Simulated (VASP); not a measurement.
# Si3P2Au3 in VASP: notebook, part 2 of 2

VASP 6.6.1. Earlier steps stand in the parts before.

**3. Single point, PBE**

Contents of INCAR:

```
  PREC = Accurate
  ENCUT = 400
  EDIFF = 1E-6
  ISMEAR = -1
  SIGMA = 0.0672
  LREAL = F
  LASPH = T
  NELM = 120
  ALGO = Normal
  ISIF = 2
  LWAVE = F
  LCHARG = T
  GGA = PE
  LELF = T
  LVHAR = T
  NBANDS = 69
  ISYM = 0
  GGA_COMPAT = F
```

Contents of KPOINTS:

```
Automatic mesh
0
Gamma
  1 1 1
  0.25 0.25 0.25
```

Contents of POSCAR:

```
Si3P2Au3
1.0
    6.5961230000      0.0721060000     -0.0405740000
    0.0721060000      6.4495460000      0.0426070000
   -0.0405740000      0.0426070000      6.2700080000
Si Au P
6 6 4
Direct
    0.0467522089      0.0694700186      0.1983665755
    0.3238474381      0.2666150273      0.3003913423
    0.0443035865      0.6827618716      0.8505726211
    0.6985527511      0.9063911423      0.8198133833
    0.8727970945      0.5325880361      0.5426820653
    0.9194055262      0.2066974378      0.7199453656
    0.3085003397      0.8631395189      0.5191926880
    0.4543847853     -0.0322746875      0.1025468127
    0.7580839580      0.0448287687      0.4338111657
    0.6180649836      0.5970911346      0.2639253581
    0.7988722304      0.2990009047      0.0384544821
    0.1170638824      0.5759433031      0.2309048942
    0.3989100216      0.4870610985      0.9555527143
    0.5334756559      0.6152201481      0.6618057834
    0.3159810324      0.3086759736      0.6693731264
    0.1547100237      1.0050054914      0.8249191924
```

Potentials or basis: VASP PAW PBE potentials, release 64 (Si, Au, P).

Launch:

```
> cat potpaw_PBE.64/Si/POTCAR potpaw_PBE.64/Au/POTCAR potpaw_PBE.64/P/POTCAR > POTCAR
> mpirun -np 1 vasp_std > vasp.out
```

OUTCAR:

```text
PREC = Accurate
   ENCUT = 400
   EDIFF = 1E-6
   ISMEAR = -1
   LREAL = F
   LASPH = T
   NELM = 120
   ISIF = 2
   GGA = PE
   ISYM = 0

 ion  position               nearest neighbor table
   1  0.047  0.069  0.198-   2 2.34  11 2.38   9 2.43  16 2.49   8 2.83   7 2.92  12 3.21  12 3.32

   2  0.324  0.267  0.300-  15 2.33   1 2.34  12 2.42   8 2.45  13 2.63  10 2.92   7 2.93   9 3.27

   3  0.044  0.683  0.851-  16 2.22   5 2.45  12 2.51   4 2.68  13 2.70   7 2.97  11 3.21
   4  0.699  0.906  0.820-  14 2.41   8 2.44   6 2.53   9 2.61   3 2.68  11 2.98   7 3.19
   5  0.873  0.533  0.543-   6 2.38  14 2.42  10 2.43   3 2.45  12 2.57   9 3.33
   6  0.919  0.207  0.720-  16 2.10  11 2.24   9 2.34   5 2.38   4 2.53  15 2.73
   7  0.309  0.863  0.519-  14 2.32  16 2.37   8 2.87  12 2.90   1 2.92   2 2.93   3 2.97  15 3.04
                            10 3.11   4 3.19   9 3.26
   8  0.454  0.968  0.103-   4 2.44   2 2.45  16 2.62  10 2.77   1 2.83   7 2.87   9 2.92  11 3.18
                            13 3.27  12 3.50
   9  0.758  0.045  0.434-   6 2.34   1 2.43   4 2.61   8 2.92  11 2.97  10 3.24   7 3.26   2 3.27
                             5 3.33
  10  0.618  0.597  0.264-   5 2.43  13 2.52  14 2.57  11 2.67   8 2.77   2 2.92   7 3.11   9 3.24
                            12 3.30  12 3.31
  11  0.799  0.299  0.038-   6 2.24   1 2.38  10 2.67  13 2.92   9 2.97   4 2.98  12 3.04   8 3.18
                             3 3.21
  12  0.117  0.576  0.231-   2 2.42   3 2.51   5 2.57  13 2.61   7 2.90  11 3.04   1 3.21  10 3.30
                            10 3.31   1 3.32   8 3.50
  13  0.399  0.487  0.956-  14 2.21  15 2.21  10 2.52  12 2.61   2 2.63   3 2.70  11 2.92   8 3.27

  14  0.533  0.615  0.662-  13 2.21   7 2.32   4 2.41   5 2.42  15 2.47  10 2.57
  15  0.316  0.309  0.669-  13 2.21   2 2.33  16 2.45  14 2.47   6 2.73   7 3.04
  16  0.155  0.005  0.825-   6 2.10   3 2.22   7 2.37  15 2.45   1 2.49   8 2.62

IMPORTANT INFORMATION: All symmetrisations will be switched off!
NOSYMM: (Re-)initialisation of all symmetry stuff for point group C_1.

----------------------------------------------------------------------------------------

                                     Primitive cell

  volume of cell :     266.6832
[... 121 lines left out ...]
   IVDW    =     0    specifies the selected vdW correction
   LEPSILON=     F    determine dielectric tensor
   LRPA    =     F    only Hartree local field effects (RPA)
 non-spin polarized calculation
  energy-cutoff  :      400.00
  volume of cell :      266.68
 maximum number of plane-waves:      4843
 NGX is ok and might be reduce to    42
   NGX = 21   NGY = 21   NGZ = 21

 number of electron     109.9999995 magnetization

 Free energy of the ion-electron system (eV)
  ---------------------------------------------------
  ext. energy  EPLUGINS =         0.00000000
  ---------------------------------------------------
  free energy    TOTEN  =       -70.11210010 eV

  energy without entropy =      -70.10345000  energy(sigma->0) =      -70.10777505

 E-fermi :   8.8925     XC(G=0): -11.3305

 val. band max:        8.5383867220   @ k =   0.2500   0.2500   0.2500
 cond. band min:       9.2469864117   @ k =   0.2500   0.2500   0.2500
 fundamental gap:      0.7085996897
 Fermi energy:         8.8925481152

 k-point     1 :       0.2500    0.2500    0.2500
  band No.  band energies     occupation
      1      -5.5498      2.00000
      2      -4.6503      2.00000
      3      -2.6356      2.00000
      4      -2.3702      2.00000
      5      -1.5886      2.00000
      6      -0.9196      2.00000
[... 59 lines left out ...]
     66      12.3286      0.00000
     67      12.4563      0.00000
 [bands above 67 left out]

------------------------ aborting loop because EDIFF is reached ----------------------------------------

  FORCE on cell =-STRESS in cart. coord.  units (eV):
  Direction    XX          YY          ZZ          XY          YZ          ZX
  --------------------------------------------------------------------------------------
  -------------------------------------------------------------------------------------
  Total       13.3347364     15.1441993     24.0501490     -1.6430836     -2.8963758     -9.7390516
  in kB       80.1123202     90.9831966    144.4882877     -9.8713040    -17.4008227    -58.5101944
  external PRESSURE =     105.1946015 kB  Pullay stress =       0.0000000 kB

 VOLUME and BASIS-vectors are now :
 -----------------------------------------------------------------------------
  energy-cutoff  :      400.00
  volume of cell :      266.68
      direct lattice vectors                 reciprocal lattice vectors
     6.596123000  0.072106000 -0.040574000     0.151628917 -0.001701772  0.000992774
     0.072106000  6.449546000  0.042607000    -0.001701772  0.155075733 -0.001064809
    -0.040574000  0.042607000  6.270008000     0.000992774 -0.001064809  0.159503090

 POSITION                                       TOTAL-FORCE (eV/Angst)
 -----------------------------------------------------------------------------------
      0.30534      0.45987      1.24482         0.668047     -1.145016      0.951111
      2.14317      1.75570      1.88168         0.440733     -0.476163      0.400255
      0.30695      4.44294      5.36039        -0.725427     -0.440981      0.901221
      4.63983      5.93111      5.15051         0.150930     -0.346154      0.202025
      5.77346      3.52101      3.38990         0.551807      0.299750      0.075527
      6.05020      1.43007      4.48557        -0.473696      1.071282     -2.008156
[... 8 lines left out ...]
      2.07935      2.04212      4.19731        -0.463547     -0.283712     -0.689076
      0.98738      0.07859      5.16619         1.866762      0.047428     -0.211551
 -----------------------------------------------------------------------------------
    total drift:                                0.000236     -0.000726     -0.000216

  FREE ENERGIE OF THE ION-ELECTRON SYSTEM (eV)
  ---------------------------------------------------
  free  energy   TOTEN  =       -70.1121000968 eV

  energy  without entropy=      -70.1034500010  energy(sigma->0) =      -70.10777505
```

OSZICAR:

```text
N       E                     dE             d eps       ncg     rms          rms(c)
DAV:   1     0.469599504858E+03    0.46960E+03   -0.42972E+04   138   0.117E+03
DAV:   2    -0.478578759492E+02   -0.51746E+03   -0.48783E+03   151   0.248E+02
DAV:   3    -0.771383306690E+02   -0.29280E+02   -0.28447E+02   164   0.521E+01
DAV:   4    -0.777591732418E+02   -0.62084E+00   -0.61678E+00   172   0.834E+00
DAV:   5    -0.777724503074E+02   -0.13277E-01   -0.13261E-01   164   0.116E+00    0.272E+01
DAV:   6    -0.705162071752E+02    0.72562E+01   -0.45591E+01   164   0.358E+01    0.221E+01
DAV:   7    -0.702402210505E+02    0.27599E+00   -0.64624E+00   156   0.112E+01    0.118E+01
DAV:   8    -0.701567096998E+02    0.83511E-01   -0.99402E-01   164   0.441E+00    0.233E+00
DAV:   9    -0.701112466768E+02    0.45463E-01   -0.23603E-01   156   0.267E+00    0.821E-01
DAV:  10    -0.701121623453E+02   -0.91567E-03   -0.23371E-02   164   0.492E-01    0.551E-01
DAV:  11    -0.701121527894E+02    0.95558E-05   -0.11348E-03   156   0.146E-01    0.171E-01
DAV:  12    -0.701121062751E+02    0.46514E-04   -0.29440E-04   164   0.905E-02    0.558E-02
DAV:  13    -0.701121014550E+02    0.48201E-05   -0.70612E-05   156   0.297E-02    0.289E-02
DAV:  14    -0.701121002355E+02    0.12195E-05   -0.87319E-06   156   0.123E-02    0.123E-02
DAV:  15    -0.701121000968E+02    0.13873E-06   -0.14368E-06    84   0.569E-03
   1 F= -.70112100E+02 E0= -.70107775E+02  d E =-.865010E-02
```

stdout:

```text
POSCAR found type information on POSCAR SiAuP
 POSCAR found :  3 types and      16 ions
 scaLAPACK will be used
 LDA part: xc-table for (Slater+PW92), standard interpolation
 POSCAR, INCAR and KPOINTS ok, starting setup
 FFT: planning ... GRIDC
 FFT: planning ... GRID_SOFT
 FFT: planning ... GRID
 WAVECAR not read
 entering main loop
```

It took 46 s on 1 thread of Intel Xeon Platinum 8488C (Sapphire Rapids), shared host; peak memory 0.26 GiB.

What came out:

```yaml
Free_energy: -70.1121 eV
Pressure: 10.5 GPa
Largest_force: 2.325 eV/Å
```

Forces on the atoms (eV/Å):
```
Si   0.668 -1.145  0.951
Si   0.441 -0.476  0.400
Si  -0.725 -0.441  0.901
Si   0.151 -0.346  0.202
Si   0.552  0.300  0.076
Si  -0.474  1.071 -2.008
Au  -0.172  1.004 -1.283
Au   0.693  0.170 -0.121
Au  -0.784 -0.738 -0.520
Au  -0.085  0.585  0.056
Au  -1.644  0.534  0.806
Au  -1.366  0.392  0.357
P    0.374  0.008  0.465
P    0.970 -0.682  0.619
P   -0.464 -0.284 -0.689
P    1.867  0.047 -0.212
```

Caveat: the k points lie up to 1.00 Å⁻¹ apart; the atoms stand as in a frame of molecular dynamics; spin-orbit coupling is left out, which moves the levels of the heavy elements.
